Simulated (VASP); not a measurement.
## A VASP study of CsNaIBr (rev-vdW-DF2): structure first, properties next

Wanted: the relaxed cell of CsNaIBr and its properties. The steps: rough relaxation of the start cell, relaxing cell and atoms (rev-vdW-DF2), density, ELF and potential (rev-vdW-DF2), bands along the symmetry lines (rev-vdW-DF2), density of states (rev-vdW-DF2), independent-particle dielectric function (rev-vdW-DF2), field gradients at the nuclei (rev-vdW-DF2), bands along the symmetry lines (r2SCAN), elastic constants (rev-vdW-DF2) and a single point (rev-vdW-DF2), changed input. The cell is invented: it takes the structure of a Materials Project entry for CsI (space group 225 there), with some of its atoms replaced by other elements, volume scaled by an estimate. It may not be a known or stable phase.

Main program and level: VASP 6.6.1; rev-vdW-DF2; plane waves and PAW (Cs_sv, I, Br, Na_pv), in the first sound run; inputs show where later runs differ.

## 1. Starting point

Before any relaxation, the start is as follows. Symmetry: P4/mmm, No. 123, tetragonal system. The conventional cell has a = 5.078 Å, b = 5.078 Å, c = 7.181 Å, α = 90.00°, β = 90.00°, γ = 90.00°. Nearest to Cs lie 2 I at 3.59 Å and 4 Br at 3.59 Å. Nearest to I lie 2 Cs at 3.59 Å and 4 Na at 3.59 Å. Nearest to Br lie 2 Na at 3.59 Å and 4 Cs at 3.59 Å. Nearest to Na lie 2 Br at 3.59 Å and 4 I at 3.59 Å. It derives from CsI. it takes the structure of a Materials Project entry for CsI (space group 225 there), with some of its atoms replaced by other elements, volume scaled by an estimate. Farther neighbours and most contacts between anions are not listed.

As a file:

```cif
data_structure
_symmetry_space_group_name_H-M 'P4/mmm'
_symmetry_Int_Tables_number 123
_cell_length_a 5.0779
_cell_length_b 5.0779
_cell_length_c 7.1812
_cell_angle_alpha 90.000
_cell_angle_beta 90.000
_cell_angle_gamma 90.000
_cell_volume 185.17
loop_
_atom_site_label
_atom_site_type_symbol
_atom_site_symmetry_multiplicity
_atom_site_Wyckoff_symbol
_atom_site_fract_x
_atom_site_fract_y
_atom_site_fract_z
_atom_site_occupancy
Cs1 Cs 1 a 0.00000 0.00000 0.00000 1
I1 I 1 b 0.00000 0.00000 0.50000 1
Br1 Br 1 c 0.50000 0.50000 0.00000 1
Na1 Na 1 d 0.50000 0.50000 0.50000 1
```

## 2. Rough relaxation of the start cell

The start is only an estimate, so a cheap relaxation brings it near a minimum before any careful run. rev-vdW-DF2 revises the exchange of vdW-DF2 for solids. LUSE_VDW switches on a nonlocal correlation term for dispersion.

INCAR reads:

```
SYSTEM = CsNaIBr
PREC = Normal
ENCUT = 400
EDIFF = 1E-05
NELM = 60
ISMEAR = -1
SIGMA = 0.05
LREAL = .FALSE.
ALGO = Fast
GGA = MK
AGGAC = 0
LUSE_VDW = .TRUE.
PARAM1 = 0.1234
PARAM2 = 0.711357
ZAB_VDW = -1.8867
LASPH = .TRUE.
NBANDS = 21
LORBIT = 11
LWAVE = .FALSE.
LCHARG = .FALSE.
KPAR = 2
IBRION = 2
NSW = 40
ISIF = 3
EDIFFG = -0.04
```

POSCAR reads:

```
CsNaIBr
1.0
    5.0778910000      0.0000000000      0.0000000000
    0.0000000000      5.0778910000      0.0000000000
    0.0000000000      0.0000000000      7.1812220000
Cs I Br Na
1 1 1 1
Direct
    0.0000000000      0.0000000000      0.0000000000
    0.0000000000      0.0000000000      0.5000000000
    0.5000000000      0.5000000000      0.0000000000
    0.5000000000      0.5000000000      0.5000000000
```

KPOINTS reads:

```
Automatic mesh
0
Gamma
3 3 3
0 0 0
```

Potentials, in the order of the species: Cs_sv, I, Br and Na_pv (PBE family, release 64).

Run with:

```
mpirun -np 2 vasp_std
```

Log:

```text
[banner, memory and clock lines left out]
running    2 mpi-ranks, on    1 nodes
 distrk:  each k-point on    1 cores,    2 groups
 distr:  one band on    1 cores,    1 groups

 POSCAR found type information on POSCAR CsI BrNa
 POSCAR found :  4 types and       4 ions
|                                                                             |
|               ----> ADVICE to this user running VASP <----                  |
|                                                                             |
|     You have switched on vdW-DFT.                                           |
|     This routine was written and supplied by Jiri Klimes. We recommend      |
|     that you carefully read and cite the following publications:            |
|       J. Klimes, D.R. Bowler, A. Michelides                                 |
|          J. Phys.: Cond Matt. 22 022201 (2010)                              |
|       J. Klimes, D.R. Bowler, A. Michelides                                 |
|          Phys. Rev. B. 83, 195131 (2011)                                    |
|     and references therein.                                                 |
|                                                                             |

|                                                                             |
|               ----> ADVICE to this user running VASP <----                  |
|                                                                             |
|     You enforced a specific xc type in the INCAR file but a different       |
|     [... a line on the potential file left out ...]
|     I HOPE YOU KNOW WHAT YOU ARE DOING!                                     |
|                                                                             |

 LDA part: xc-table for (Slater+PW92), standard interpolation
 POSCAR, INCAR and KPOINTS ok, starting setup
 FFT: planning ... GRIDC
 FFT: planning ... GRID_SOFT
 FFT: planning ... GRID
 WAVECAR not read
 entering main loop
       N       E                     dE             d eps       ncg     rms          rms(c)
DAV:   1     0.213516387181E+03    0.21352E+03   -0.11002E+04   252   0.100E+03
DAV:   2     0.175441947297E+02   -0.19597E+03   -0.18655E+03   354   0.229E+02
DAV:   3    -0.344313529875E+01   -0.20987E+02   -0.20932E+02   292   0.818E+01
DAV:   4    -0.393457578514E+01   -0.49144E+00   -0.49094E+00   320   0.154E+01
DAV:   5    -0.394686675874E+01   -0.12291E-01   -0.12290E-01   298   0.233E+00    0.238E+00
RMM:   6    -0.349664959977E+01    0.45022E+00   -0.58536E-01   254   0.274E+00    0.132E+00
RMM:   7    -0.341156299728E+01    0.85087E-01   -0.64778E-01   262   0.247E+00    0.934E-01
RMM:   8    -0.341168101403E+01   -0.11802E-03   -0.12099E-01   253   0.159E+00    0.453E-01
RMM:   9    -0.339770992832E+01    0.13971E-01   -0.19093E-02   276   0.763E-01    0.263E-01
RMM:  10    -0.339798008668E+01   -0.27016E-03   -0.27682E-02   271   0.553E-01    0.194E-01
RMM:  11    -0.339670792514E+01    0.12722E-02   -0.24762E-03   290   0.303E-01    0.102E-01
RMM:  12    -0.339651609486E+01    0.19183E-03   -0.15266E-03   284   0.176E-01    0.285E-02
RMM:  13    -0.339654325970E+01   -0.27165E-04   -0.40619E-04   286   0.950E-02    0.172E-02
RMM:  14    -0.339654363432E+01   -0.37462E-06   -0.40038E-05   197   0.357E-02
   1 F= -.33965436E+01 E0= -.33965436E+01  d E =-.339654E+01
 curvature:   0.00 expect dE= 0.000E+00 dE for cont linesearch  0.000E+00
 trial: gam= 0.00000 g(F)=  0.000E+00 g(S)=  0.508E-01 ort = 0.000E+00 (trialstep = 0.100E+01)
 search vector abs. value=  0.508E-01
 bond charge predicted
       N       E                     dE             d eps       ncg     rms          rms(c)
DAV:   1    -0.365864778157E+01   -0.26210E+00   -0.60113E+00   297   0.170E+01    0.237E+00
RMM:   2    -0.348880103618E+01    0.16985E+00   -0.23018E-01   254   0.325E+00    0.117E+00
RMM:   3    -0.344051740178E+01    0.48284E-01   -0.20775E-01   253   0.249E+00    0.378E-01
RMM:   4    -0.343991529115E+01    0.60211E-03   -0.13798E-02   289   0.984E-01    0.314E-01
RMM:   5    -0.343925787074E+01    0.65742E-03   -0.62313E-03   264   0.526E-01    0.699E-02
RMM:   6    -0.343916522272E+01    0.92648E-04   -0.14165E-03   336   0.301E-01    0.638E-02
RMM:   7    -0.343918061216E+01   -0.15389E-04   -0.33549E-04   264   0.117E-01    0.444E-02
RMM:   8    -0.343917094850E+01    0.96637E-05   -0.63564E-05   257   0.629E-02
   2 F= -.34391709E+01 E0= -.34391709E+01  d E =-.426273E-01
[...]
3 F= -.34620706E+01 E0= -.34620706E+01  d E =-.655269E-01
[...]
4 F= -.34626224E+01 E0= -.34626224E+01  d E =-.660787E-01
[...]
5 F= -.34626044E+01 E0= -.34626044E+01  d E =-.660607E-01
 curvature:  -0.90 expect dE=-0.498E-03 dE for cont linesearch -0.180E-04
 ZBRENT: accuracy reached
 trial: gam=-0.00896 g(F)=  0.000E+00 g(S)=  0.552E-03 ort = 0.101E-02 (trialstep = 0.126E+01)
 search vector abs. value=  0.538E-03
 bond charge predicted
       N       E                     dE             d eps       ncg     rms          rms(c)
DAV:   1    -0.346618721141E+01   -0.35810E-02   -0.94259E-02   267   0.203E+00    0.268E-01
RMM:   2    -0.346399504086E+01    0.21922E-02   -0.28427E-03   252   0.376E-01    0.138E-01
RMM:   3    -0.346324377320E+01    0.75127E-03   -0.27885E-03   252   0.291E-01    0.420E-02
RMM:   4    -0.346323296889E+01    0.10804E-04   -0.18621E-04   283   0.108E-01    0.345E-02
RMM:   5    -0.346321877504E+01    0.14194E-04   -0.88777E-05   249   0.596E-02    0.777E-03
RMM:   6    -0.346321785952E+01    0.91552E-06   -0.17309E-05   165   0.335E-02
   6 F= -.34632179E+01 E0= -.34632179E+01  d E =-.613480E-03
 trial-energy change:   -0.000613  1 .order   -0.000568   -0.000684   -0.000452
 step:   2.0962(harm=  3.7166)  dis= 0.00000  next Energy=    -3.463381 (dE=-0.776E-03)
 reached required accuracy - stopping structural energy minimisation
```

Wall time 2.9 min (2 MPI ranks of Intel Xeon Platinum 8259CL at 2.50GHz (Skylake/Cascade Lake), shared host); peak memory 0.72 GiB.

The logs omit lines about the potential files and the build; timing stands in the text.

Parts of OUTCAR (step 2):

```text
ion  position               nearest neighbor table
   1  0.000  0.000  0.000-
   2  0.000  0.000  0.500-
   3  0.500  0.500  0.000-
   4  0.500  0.500  0.500-

  LATTYP: Found a simple tetragonal cell.
 ALAT       =     5.0778910000
 C/A-ratio  =     1.4142134993

 Subroutine GETGRP returns: Found 16 space group operations
 (whereof 16 operations were pure point group operations)

The static configuration has the point symmetry D_4h.

 Found      6 irreducible k-points:

   k-points           NKPTS =      6   k-points in BZ     NKDIM =      6   number of bands    NBANDS=     21

   dimension x,y,z NGX =    28 NGY =   28 NGZ =   36
   dimension x,y,z NGXF=    56 NGYF=   56 NGZF=   72

   ENCUT  =  400.0 eV  29.40 Ry    5.42 a.u.   8.28  8.28 11.71*2*pi/ulx,y,z

   NELECT =      30.0000    total number of electrons

 k-points in reciprocal lattice and weights: Automatic mesh
   0.00000000  0.00000000  0.00000000       0.037
   0.33333333  0.00000000  0.00000000       0.148
   0.33333333  0.33333333  0.00000000       0.148
   0.00000000  0.00000000  0.33333333       0.074
   0.33333333  0.00000000  0.33333333       0.296
   0.33333333  0.33333333  0.33333333       0.296

 average (electrostatic) potential at core
       1 -49.6278       2 -94.6651       3 -63.6316       4 -49.5120

 E-fermi :   0.3495

 k-point     1 :       0.0000    0.0000    0.0000
  band No.  band energies     occupation
    ...
     11      -1.1751      2.00000
     12      -1.1751      2.00000
     13      -0.8817      2.00000
     14      -0.8817      2.00000
     15      -0.8613      2.00000
     16       2.3426      0.00000
     17       4.2123      0.00000
     18       5.3053      0.00000
     19       5.9467      0.00000
     20       5.9467      0.00000
    ...

 k-point     2 :       0.3333    0.0000    0.0000
  band No.  band energies     occupation
    ...
     11      -1.5539      2.00000
     12      -1.5384      2.00000
     13      -1.3234      2.00000
     14      -1.0812      2.00000
     15      -0.9051      2.00000
     16       3.7311      0.00000
     17       5.0229      0.00000
     18       5.3389      0.00000
     19       6.1329      0.00000
     20       6.3917      0.00000
    ...

 k-point     3 :       0.3333    0.3333    0.0000
  band No.  band energies     occupation
    ...
     11      -1.7319      2.00000
     12      -1.4583      2.00000
     13      -1.3570      2.00000
     14      -0.8992      2.00000
     15      -0.8575      2.00000
     16       3.7396      0.00000
     17       4.4886      0.00000
     18       4.7805      0.00000
     19       5.7935      0.00000
     20       6.6510      0.00000
    ...

Total vdW correction in eV:      6.9549949

  Total       -0.0230334     -0.0230334      0.1417799      0.0000000      0.0000000     -0.0000000
  in kB       -0.2138863     -0.2138863      1.3165553      0.0000000      0.0000000     -0.0000000
  external PRESSURE =       0.2962609 kB  Pullay stress =       0.0000000 kB

  energy-cutoff  :      400.00
  volume of cell :      172.54
      direct lattice vectors                 reciprocal lattice vectors
     4.875219062  0.000000000  0.000000000     0.205118988 -0.000000000 -0.000000000
     0.000000000  4.875219062  0.000000000     0.000000000  0.205118988  0.000000000
     0.000000000  0.000000000  7.259354310    -0.000000000 -0.000000000  0.137753298

 POSITION                                       TOTAL-FORCE (eV/Angst)
 -----------------------------------------------------------------------------------
      0.00000      0.00000      0.00000        -0.000000      0.000000      0.000000
      0.00000      0.00000      3.62968        -0.000000      0.000000      0.000000
      2.43761      2.43761      0.00000        -0.000000      0.000000      0.000000
      2.43761      2.43761      3.62968         0.000000      0.000000      0.000000
 -----------------------------------------------------------------------------------
    total drift:                                0.000000      0.000000      0.000000

  FREE ENERGIE OF THE ION-ELECTRON SYSTEM (eV)
  ---------------------------------------------------
  free  energy   TOTEN  =        -3.4632178595 eV

  energy  without entropy=       -3.4632178595  energy(sigma->0) =       -3.46321786

Total vdW correction in eV:      6.9550104

 reached required accuracy - stopping structural energy minimisation

 total charge
# of ion       s       p       d       tot
------------------------------------------
    1        1.839   4.693   0.043   6.576
    2        1.499   2.828   0.002   4.329
    3        1.618   3.278   0.002   4.898
    4        0.028   5.958   0.000   5.987
--------------------------------------------------
tot          4.984  16.758   0.047  21.789

[... 3 further parts left out ...]
```

The gap is read on the k-mesh alone, so it is an upper bound where the band edges lie off the mesh. This relaxation is a rough one on cheap settings, only to bring the start near its minimum. The PAW data sets were made with PBE, which is usual practice but a small mismatch for other functionals. The run keeps the 16 symmetry operations of its start, so it cannot find a distortion of lower symmetry.

Step by step:

| step | energy less that of the first step (eV) | largest force (eV/Å) | pressure (GPa) | volume (Å³) |
| --- | --- | --- | --- | --- |
| 1 | 0.0000 | 0.0000 | -0.75 | 185.17 |
| 2 | -0.0426 | 0.0000 | -0.48 | 179.40 |
| 3 | -0.0655 | 0.0000 | 0.01 | 172.86 |
| 4 | -0.0661 | 0.0000 | 0.11 | 171.70 |
| 5 | -0.0661 | 0.0000 | 0.06 | 171.96 |
| 6 | -0.0667 | 0.0000 | 0.03 | 172.54 |

| conventional cell, symmetrised | before | after | change |
| --- | --- | --- | --- |
| a (Å) | 5.078 | 4.875 | -4.0 % |
| b (Å) | 5.078 | 4.875 | -4.0 % |
| c (Å) | 7.181 | 7.259 | +1.1 % |
| volume (Å³/atom) | 46.29 | 43.13 | -6.8 % |

Final coordinates:

```
Cs I Br Na
1.0
     4.87522    0.00000    0.00000
     0.00000    4.87522    0.00000
     0.00000    0.00000    7.25935
Cs I Br Na
1 1 1 1
Direct
  0.00000 0.00000 0.00000
  0.00000 0.00000 0.50000
  0.50000 0.50000 0.00000
  0.50000 0.50000 0.50000
```

A gap read on the k-mesh alone can miss the band edges.

This step gave:

| Item | Value |
| --- | --- |
| electrons | 30 |
| bands | 21 |
| irreducible k-points | 6 |
| symmetry operations | 16 |
| free energy (TOTEN) | -3.463 eV |
| Fermi energy | 0.3495 eV |
| pressure | 0.02963 GPa |
| metallic | no |
| valence top at k | 0.3333, 0.3333, 0 |
| conduction bottom at k | 0, 0, 0 |
| least direct gap at k | 0, 0, 0 |
| SCF cycles over all ionic steps | 47 |
| gap on the k-mesh | 3.200 eV |
| least direct gap on the k-mesh | 3.204 eV |

It ends with forces that vanish by symmetry and a pressure of 0.03 GPa.

[end of part 1 of 6]

[Lines on the potential files, build, host, timing and source positions are cut from VASP's logs without a mark.]

[Logs are printed without paths, hosts, clocks, repeated set-up lines and the standing remarks that a program may print on its own settings, such as how far it seeks lower states.]

[Hosts, paths, dates, database ids (printed as entryN), source tags and the programs' standing remarks are cut or masked in the printed files.]

[A measured line is paired with the nearest computed mode of its activity, which favours agreement.]

[In band tables of VASP the shares of atoms and orbitals are scaled to a sum of 1 inside the atoms' spheres.]
